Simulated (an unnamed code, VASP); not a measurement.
One calculation of K3SbI, two programs

```
CELL_PARAMETERS angstrom
6.65785 0.00000 0.00000
0.00000 6.65785 0.00000
0.00000 0.00000 6.65785
ATOMIC_POSITIONS crystal
K 0.50000 0.50000 0.00000
K 0.00000 0.50000 0.50000
K 0.50000 0.00000 0.50000
Sb 0.50000 0.50000 0.50000
I 0.00000 0.00000 0.00000
```

Change from the starting cell: species swapped into the PrCoO3 type (Pm-3m, No. 221).

Alike in both runs: functional PBE; k mesh 6 × 6 × 6; occupations gaussian, width 0.1 eV; no spin polarisation.

The unnamed code relaxed the structure, and its values are those at the end. VASP's run is a single point on that final structure, the one shown.

|  | VASP | unnamed code |
| --- | --- | --- |
| version | VASP 6.6.1 | unnamed code |
| potentials or method | VASP PAW PBE potentials, release 64 (K_sv, Sb, I) | scalar-relativistic, plane waves, PAW |
| plane-wave cutoff (eV) | 520 | 420 |
| valence electrons in the cell | 39 | 59 |

```tsv
	VASP	unnamed code	unnamed code less VASP
gap on the k mesh at the Fermi level (eV)	none	none	-
pressure (GPa)	0.0	0.0	-0.01
```

A gap of «none» marks a metal or a gap that the smearing closes. The functional is the same, so the differences come from potentials, cutoffs and numerics. The two sets of potentials don't hold the same shells in valence.

Caveats: an odd number of electrons without spin polarisation forces a metal; a magnetic or distorted state may lie lower. Spin-orbit coupling is left out, which matters for the levels of I, Sb.

Time and hardware:

|  | unnamed code | VASP |
| --- | --- | --- |
| wall time | 54 s | not given |
| run on | 1 thread | 1 core |
| processor | Arm Neoverse V2 | AMD EPYC 7R13 (Zen 3) |
| launch command | `dft run input.yaml --threads 1 --pin off --max-ram 2048MiB --backend cpu --events-out ev --progress --plain --runs-dir out` | `mpirun -np 1 vasp_std > vasp.out` |

Each run was timed once on a shared host, so it is rough. The unnamed code's time covers its whole relaxation, of 4 steps. The unnamed code was a development build. These times show the scale of the cost.
